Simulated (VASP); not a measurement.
# BaOsF3 (Pm-3m) in VASP: notebook

One crystal, BaOsF3, is run at these levels: r2SCAN; tasks: single point.

Program: VASP 6.6.1. These are calculated values, not measurements. Logs are shortened: lines on timing, memory, paths and dates and some standing lists are left out, and cuts for length are marked.

## 1. Starting point

It takes space group Pm-3m (No. 221, cubic). Conventional cell: a = 4.075 Å, b = 4.075 Å, c = 4.075 Å, α = 90.00°, β = 90.00°, γ = 90.00°. Os (site symmetry m-3m) has 6 F at 2.04 Å as nearest neighbours. Ba (site symmetry m-3m) is surrounded by 12 F at 2.88 Å. F (site symmetry 4/mmm) is surrounded by 2 Os at 2.04 Å.

The cell was built by a generator and needn't be a form met in nature.

## 2. Single point, r2SCAN

Input file POSCAR:

```
BaOsF3
1.0
    4.0750628200      0.0000000000      0.0000000000
    0.0000000000      4.0750628200      0.0000000000
    0.0000000000      0.0000000000      4.0750628200
Os Ba F
1 1 3
Direct
    0.0000000000      0.0000000000      0.0000000000
    0.5000000000      0.5000000000      0.5000000000
    0.5000000000      0.0000000000      0.0000000000
    0.0000000000      0.5000000000      0.0000000000
    0.0000000000      0.0000000000      0.5000000000
```

Input file INCAR.step1:

```
ALGO = Normal
EDIFF = 1E-4
ENCUT = 520
GGA = PE
ISMEAR = 0
LASPH = True
LCHARG = False
LREAL = False
LWAVE = True
NBANDS = 28
NELM = 100
PREC = Accurate
SIGMA = 0.0264
```

Input file INCAR.step2:

```
ALGO = Normal
EDIFF = 1E-6
ENCUT = 520
ISIF = 2
ISMEAR = 0
ISTART = 1
LASPH = True
LCHARG = True
LELF = True
LMIXTAU = True
LREAL = False
LVHAR = True
LWAVE = False
METAGGA = R2SCAN
NBANDS = 28
NELM = 100
PREC = Accurate
SIGMA = 0.0264
```

Input file KPOINTS:

```
k-points
0
Gamma
  5 5 5
```

Potentials or basis: VASP PAW PBE potentials, release 64 (Os, Ba_sv, F).

Launch:

```bash
> cat potpaw_PBE.64/Os/POTCAR potpaw_PBE.64/Ba_sv/POTCAR potpaw_PBE.64/F/POTCAR > POTCAR
> cp INCAR.step1 INCAR
> mpirun -np 1 vasp_std > vasp.out
> cp INCAR.step2 INCAR
> mpirun -np 1 vasp_std > vasp.out
```

OUTCAR:

```text
EDIFF = 1E-6
   ENCUT = 520
   ISIF = 2
   ISMEAR = 0
   ISTART = 1
   LASPH = True
   LREAL = False
   METAGGA = R2SCAN
   NELM = 100
   PREC = Accurate

 ion  position               nearest neighbor table
   1  0.000  0.000  0.000-   3 2.04   4 2.04   5 2.04   5 2.04   4 2.04   3 2.04   2 3.53   2 3.53
                             2 3.53   2 3.53   2 3.53   2 3.53   2 3.53   2 3.53
   2  0.500  0.500  0.500-   3 2.88   4 2.88   5 2.88   3 2.88   4 2.88   3 2.88   5 2.88   3 2.88
                             4 2.88   5 2.88   4 2.88   5 2.88   1 3.53   1 3.53   1 3.53   1 3.53
   3  0.500  0.000  0.000-   1 2.04   1 2.04   2 2.88   2 2.88   2 2.88   2 2.88
   4  0.000  0.500  0.000-   1 2.04   1 2.04   2 2.88   2 2.88   2 2.88   2 2.88
   5  0.000  0.000  0.500-   1 2.04   1 2.04   2 2.88   2 2.88   2 2.88   2 2.88

  LATTYP: Found a simple cubic cell.
 ALAT       =     4.0750628200

  Lattice vectors:

 A1 = (   4.0750628200,   0.0000000000,   0.0000000000)
 A2 = (   0.0000000000,   4.0750628200,   0.0000000000)
 A3 = (   0.0000000000,   0.0000000000,   4.0750628200)

Analysis of symmetry for initial positions (statically):
=====================================================================
 Subroutine PRICEL returns:
 Original cell was already a primitive cell.

 Routine SETGRP: Setting up the symmetry group for a
 simple cubic supercell.

 Subroutine GETGRP returns: Found 48 space group operations
 (whereof 48 operations were pure point group operations)
 out of a pool of 48 trial point group operations.

The static configuration has the point symmetry O_h .

Analysis of symmetry for dynamics (positions and initial velocities):
=====================================================================
 Subroutine PRICEL returns:
 Original cell was already a primitive cell.

 Routine SETGRP: Setting up the symmetry group for a
 simple cubic supercell.

 Subroutine GETGRP returns: Found 48 space group operations
 (whereof 48 operations were pure point group operations)
 out of a pool of 48 trial point group operations.

The dynamic configuration has the point symmetry O_h .

 Subroutine INISYM returns: Found 48 space group operations
 (whereof 48 operations are pure point group operations),
 and found     1 'primitive' translations

----------------------------------------------------------------------------------------

                                     Primitive cell

  volume of cell :      67.6711

  direct lattice vectors                    reciprocal lattice vectors
     4.075062820  0.000000000  0.000000000     0.245394990  0.000000000  0.000000000
     0.000000000  4.075062820  0.000000000     0.000000000  0.245394990  0.000000000
     0.000000000  0.000000000  4.075062820     0.000000000  0.000000000  0.245394990

  length of vectors
     4.075062820  4.075062820  4.075062820     0.245394990  0.245394990  0.245394990

  position of ions in fractional coordinates (direct lattice)
     0.000000000  0.000000000  0.000000000
     0.500000000  0.500000000  0.500000000
     0.500000000  0.000000000  0.000000000
     0.000000000  0.500000000  0.000000000
     0.000000000  0.000000000  0.500000000

  ion indices of the primitive-cell ions
   primitive index   ion index
                 1           1
                 2           2
                 3           3
                 4           4
                 5           5

----------------------------------------------------------------------------------------

 KPOINTS: k-points

Automatic generation of k-mesh.
 Grid dimensions read from file:
 generate k-points for:    5    5    5

 Generating k-lattice:

  Cartesian coordinates                     Fractional coordinates (reciprocal lattice)
     0.049078998  0.000000000  0.000000000     0.200000000  0.000000000  0.000000000
     0.000000000  0.049078998  0.000000000     0.000000000  0.200000000  0.000000000
     0.000000000  0.000000000  0.049078998     0.000000000  0.000000000  0.200000000

  Length of vectors
     0.049078998  0.049078998  0.049078998

  Shift w.r.t. Gamma in fractional coordinates (k-lattice)
     0.000000000  0.000000000  0.000000000

 Subroutine IBZKPT returns following result:
 ===========================================

 Found     10 irreducible k-points:

 Following reciprocal coordinates:
            Coordinates               Weight
  0.000000  0.000000  0.000000      1.000000
  0.200000  0.000000  0.000000      6.000000
  0.400000  0.000000  0.000000      6.000000
  0.200000  0.200000  0.000000     12.000000
  0.400000  0.200000  0.000000     24.000000
  0.400000  0.400000  0.000000     12.000000
  0.200000  0.200000  0.200000      8.000000
  0.400000  0.200000  0.200000     24.000000
  0.400000  0.400000  0.200000     24.000000
  0.400000  0.400000  0.400000      8.000000
   k-points           NKPTS =     10   k-points in BZ     NKDIM =     10   number of bands    NBANDS=     28
[... 76 lines left out ...]
      1     -23.8405      2.00000
      2     -21.8167      2.00000
      3     -21.7948      2.00000
      4     -21.7948      2.00000
      5      -8.3645      2.00000
      6      -8.3645      2.00000
[... 20 lines left out ...]
     27      11.5077      0.00000
     28      14.9346      0.00000

 k-point     2 :       0.2000    0.0000    0.0000
  band No.  band energies     occupation
      1     -23.7548      2.00000
      2     -21.9074      2.00000
      3     -21.7917      2.00000
      4     -21.7080      2.00000
      5      -8.3741      2.00000
      6      -8.3136      2.00000
[... 20 lines left out ...]
     27      11.3582      0.00000
     28      14.4047      0.00000

 k-point     3 :       0.4000    0.0000    0.0000
  band No.  band energies     occupation
      1     -23.5941      2.00000
      2     -22.0877      2.00000
      3     -21.7870      2.00000
      4     -21.5512      2.00000
      5      -8.3865      2.00000
      6      -8.2272      2.00000
[... 20 lines left out ...]
     27      11.5827      0.00000
     28      13.9026      0.00000

 k-point     4 :       0.2000    0.2000    0.0000
  band No.  band energies     occupation
      1     -23.6803      2.00000
      2     -21.9113      2.00000
      3     -21.7479      2.00000
      4     -21.7306      2.00000
      5      -8.4555      2.00000
      6      -8.2846      2.00000
[... 20 lines left out ...]
     27      11.6567      0.00000
     28      14.6858      0.00000

 k-point     5 :       0.4000    0.2000    0.0000
  band No.  band energies     occupation
      1     -23.5441      2.00000
      2     -22.0218      2.00000
      3     -21.7554      2.00000
      4     -21.5943      2.00000
      5      -8.4835      2.00000
      6      -8.3438      2.00000
[... 20 lines left out ...]
     27      12.0464      0.00000
     28      14.2885      0.00000

 k-point     6 :       0.4000    0.4000    0.0000
  band No.  band energies     occupation
      1     -23.4570      2.00000
      2     -21.9554      2.00000
      3     -21.6707      2.00000
      4     -21.6579      2.00000
      5      -8.6064      2.00000
      6      -8.5460      2.00000
[... 20 lines left out ...]
     27      12.7601      0.00000
     28      14.9694      0.00000

 k-point     7 :       0.2000    0.2000    0.2000
  band No.  band energies     occupation
      1     -23.6167      2.00000
      2     -21.8658      2.00000
      3     -21.7438      2.00000
      4     -21.7438      2.00000
      5      -8.4719      2.00000
      6      -8.4719      2.00000
[... 20 lines left out ...]
     27      11.3314      0.00000
     28      14.6311      0.00000

 k-point     8 :       0.4000    0.2000    0.2000
  band No.  band energies     occupation
      1     -23.5030      2.00000
      2     -21.9410      2.00000
      3     -21.7367      2.00000
      4     -21.6212      2.00000
      5      -8.5720      2.00000
      6      -8.5002      2.00000
[... 20 lines left out ...]
     27      12.7731      0.00000
     28      14.7764      0.00000

 k-point     9 :       0.4000    0.4000    0.2000
  band No.  band energies     occupation
      1     -23.4328      2.00000
      2     -21.8556      2.00000
      3     -21.6639      2.00000
      4     -21.6601      2.00000
      5      -8.7222      2.00000
      6      -8.6887      2.00000
[... 20 lines left out ...]
     27      13.9475      0.00000
     28      14.9541      0.00000

 k-point    10 :       0.4000    0.4000    0.4000
  band No.  band energies     occupation
      1     -23.3928      2.00000
      2     -21.7000      2.00000
      3     -21.6529      2.00000
      4     -21.6529      2.00000
      5      -8.8988      2.00000
      6      -8.8988      2.00000
[... 20 lines left out ...]
     27      14.3796      0.00000
     28      14.7282      0.00000

------------------------ aborting loop because EDIFF is reached ----------------------------------------

  FORCE on cell =-STRESS in cart. coord.  units (eV):
  Direction    XX          YY          ZZ          XY          YZ          ZX
  --------------------------------------------------------------------------------------
  -------------------------------------------------------------------------------------
  Total       12.8334501     12.8334501     12.8334501      0.0000000     -0.0000000      0.0000000
  in kB      303.8442933    303.8442933    303.8442933      0.0000000     -0.0000000      0.0000000
  external PRESSURE =     303.8442933 kB  Pullay stress =       0.0000000 kB

 VOLUME and BASIS-vectors are now :
 -----------------------------------------------------------------------------
  energy-cutoff  :      520.00
  volume of cell :       67.67
      direct lattice vectors                 reciprocal lattice vectors
     4.075062820  0.000000000  0.000000000     0.245394990  0.000000000  0.000000000
     0.000000000  4.075062820  0.000000000     0.000000000  0.245394990  0.000000000
     0.000000000  0.000000000  4.075062820     0.000000000  0.000000000  0.245394990

 POSITION                                       TOTAL-FORCE (eV/Angst)
 -----------------------------------------------------------------------------------
      0.00000      0.00000      0.00000         0.000000      0.000000      0.000000
      2.03753      2.03753      2.03753         0.000000      0.000000      0.000000
      2.03753      0.00000      0.00000         0.000000      0.000000      0.000000
      0.00000      2.03753      0.00000         0.000000      0.000000      0.000000
      0.00000      0.00000      2.03753         0.000000      0.000000      0.000000
 -----------------------------------------------------------------------------------
    total drift:                                0.000000     -0.000000      0.000000

  FREE ENERGIE OF THE ION-ELECTRON SYSTEM (eV)
  ---------------------------------------------------
  free  energy   TOTEN  =       -95.4380139191 eV

  energy  without entropy=      -95.4351580552  energy(sigma->0) =      -95.43658599
```

It took 61 s on 1 thread of Intel Xeon Platinum 8259CL at 2.50GHz (Skylake/Cascade Lake), shared host; peak memory 0.18 GiB.

What came out:

```
Free energy            : -95.4380 eV
Pressure               : 30.4 GPa
Band gap on the k mesh : none (metal or under the smearing width)
```

Caveat: the pressure on the cell as given is tens of GPa; the PAW data sets were made with another functional, which shifts forces and pressure a little; an odd number of electrons without spin polarisation forces a metal; a magnetic or distorted state may lie lower. Spin-orbit coupling is left out, which matters for the levels of Ba, Os.

## 3. Single point, r2SCAN, collinear spin, typed start

POSCAR is that of step 2.

Input file INCAR.step1:

```
PREC = Accurate
ENCUT = 520
ISMEAR = 0
SIGMA = 0.0264
LREAL = F
LASPH = T
NELM = 150
ISPIN = 2
MAGMOM = 0.2 0.2 0.2 0.2 0.2
LMAXMIX = 4
NBANDS = 32
GGA = PE
ALGO = Normal
EDIFF = 1E-4
LWAVE = T
LCHARG = F
```

Input file INCAR.step2:

```
PREC = Accurate
ENCUT = 520
EDIFF = 1E-7
ISMEAR = 0
SIGMA = 0.0264
LREAL = F
LASPH = T
NELM = 150
ALGO = Normal
ISIF = 2
LWAVE = F
LCHARG = F
ISPIN = 2
MAGMOM = 0.2 0.2 0.2 0.2 0.2
LORBIT = 11
LMAXMIX = 4
METAGGA = R2SCAN
LMIXTAU = T
NBANDS = 32
ISTART = 1
```

Input file KPOINTS:

```
regular mesh
0
Gamma
  5 5 5
```

Potentials or basis: VASP PAW PBE potentials, release 64 (Os, Ba_sv, F).

Launch:

```bash
> cat potpaw_PBE.64/Os/POTCAR potpaw_PBE.64/Ba_sv/POTCAR potpaw_PBE.64/F/POTCAR > POTCAR
> cp INCAR.step1 INCAR
> mpirun -np 1 vasp_std > vasp.out
> cp INCAR.step2 INCAR
> mpirun -np 1 vasp_std > vasp.out
```

Run time: 2.3 min. Hardware: 1 thread of Intel Xeon Platinum 8259CL at 2.50GHz (Skylake/Cascade Lake), shared host; peak memory 0.22 GiB.

Results (log left out):

```
Free energy                                           : -95.4493 eV
Pressure                                              : 30.4 GPa
Band gap on the k mesh                                : none (metal or under the smearing width)
Net moment                                            : 0.20 μB per cell
Site moments                                          : Os +0.23; Ba -0.02; F -0.00 μB
Valence electrons inside the program's atomic spheres : Os 7.38; Ba 7.97; F 6.16
```

Levels at points of the mesh, in eV from the Fermi level:
Spin up:
```csv
k point,band 17,band 18,band 19,band 20,band 21,band 22,band 23,band 24
"(0.00, 0.00, 0.00)",-3.33,-3.33,-3.33,-0.95,-0.95,-0.74,0.15,0.15
```
Spin down:
```csv
k point,band 17,band 18,band 19,band 20,band 21,band 22
"(0.00, 0.00, 0.00)",-3.25,-3.25,-3.25,-0.86,-0.86,-0.72
```

Caveat: the pressure on the cell as given is tens of GPa; the PAW data sets were made with another functional, which shifts forces and pressure a little. The run has no spin-orbit coupling, so splittings on Ba, Os are missing.

## 4. Single point, r2SCAN

POSCAR is that of step 3.

Input file INCAR.step1:

```
SYSTEM = BaOsF3
PREC = Accurate
ENCUT = 520
ISMEAR = 0
SIGMA = 0.0264
LREAL = .FALSE.
LASPH = .TRUE.
NELM = 100
NBANDS = 28
GGA = PE
ALGO = Normal
EDIFF = 1E-4
LWAVE = .TRUE.
LCHARG = .FALSE.
```

Input file INCAR.step2:

```
SYSTEM = BaOsF3
PREC = Accurate
ENCUT = 520
EDIFF = 1E-6
ISMEAR = 0
SIGMA = 0.0264
LREAL = .FALSE.
LASPH = .TRUE.
NELM = 100
ALGO = Normal
ISIF = 2
LWAVE = .FALSE.
LCHARG = .TRUE.
METAGGA = R2SCAN
LMIXTAU = .TRUE.
LELF = .TRUE.
LVHAR = .TRUE.
NBANDS = 28
ISTART = 1
```

Input file KPOINTS:

```
Automatic mesh
0
G
  5 5 5
  0 0 0
```

Launch:

```bash
> cat potpaw_PBE.64/Os/POTCAR potpaw_PBE.64/Ba_sv/POTCAR potpaw_PBE.64/F/POTCAR > POTCAR
> cp INCAR.step1 INCAR
> mpirun -np 1 vasp_std > vasp.out
> cp INCAR.step2 INCAR
> mpirun -np 1 vasp_std > vasp.out
```

Wall time 60 s (1 thread of Intel Xeon Platinum 8259CL at 2.50GHz (Skylake/Cascade Lake), shared host); peak memory 0.18 GiB.

The run converged. Its results:

| Quantity | Value |
| --- | --- |
| Free energy | -95.4380 eV |
| Pressure | 30.4 GPa |
| Band gap on the k mesh | none (metal or under the smearing width) |

Levels at points of the mesh, in eV from the Fermi level:
| k point | band 16 | band 17 | band 18 | band 19 | band 20 | band 21 | band 22 | band 23 |
| --- | --- | --- | --- | --- | --- | --- | --- | --- |
| (0.00, 0.00, 0.00) | -9.05 | -3.29 | -3.29 | -3.29 | -0.90 | -0.90 | -0.73 | 0.26 |

Caveat: the pressure on the cell as given is tens of GPa; the PAW data sets were made with another functional, which shifts forces and pressure a little; an odd number of electrons without spin polarisation forces a metal; a magnetic or distorted state may lie lower. The run has no spin-orbit coupling, so splittings on Ba, Os are missing.

## 5. Single point, r2SCAN

POSCAR is that of step 4.

Input file INCAR.step1:

```
  PREC = Accurate
  ENCUT = 520
  ISMEAR = 0
  SIGMA = 0.0264
  LREAL = F
  LASPH = T
  NELM = 100
  NBANDS = 28
  GGA = PE
  ALGO = Normal
  EDIFF = 1E-4
  LWAVE = T
  LCHARG = F
```

Input file INCAR.step2:

```
  PREC = Accurate
  ENCUT = 520
  EDIFF = 1E-7
  ISMEAR = 0
  SIGMA = 0.0264
  LREAL = F
  LASPH = T
  NELM = 100
  ALGO = Normal
  ISIF = 2
  LWAVE = F
  LCHARG = F
  METAGGA = R2SCAN
  LMIXTAU = T
  NBANDS = 28
  ISTART = 1
```

Input file KPOINTS:

```
Automatic mesh
0
Gamma
  5 5 5
```

Launch:

```bash
> cat potpaw_PBE.64/Os/POTCAR potpaw_PBE.64/Ba_sv/POTCAR potpaw_PBE.64/F/POTCAR > POTCAR
> cp INCAR.step1 INCAR
> mpirun -np 1 vasp_std > vasp.out
> cp INCAR.step2 INCAR
> mpirun -np 1 vasp_std > vasp.out
```

It took 71 s on 1 thread of Intel Xeon Platinum 8259CL at 2.50GHz (Skylake/Cascade Lake), shared host; peak memory 0.18 GiB.

Results (log left out):

* Free energy: -95.4380 eV
* Pressure: 30.4 GPa
* Band gap on the k mesh: none (metal or under the smearing width)

Levels at points of the mesh, in eV from the Fermi level:
```csv
k point,band 17,band 18,band 19,band 20,band 21,band 22
"(0.00, 0.00, 0.00)",-3.29,-3.29,-3.29,-0.90,-0.90,-0.73
```

Caveat: the pressure on the cell as given is tens of GPa; the PAW data sets were made with another functional, which shifts forces and pressure a little; an odd number of electrons without spin polarisation forces a metal; a magnetic or distorted state may lie lower. Spin-orbit coupling is left out, which matters for the levels of Ba, Os.
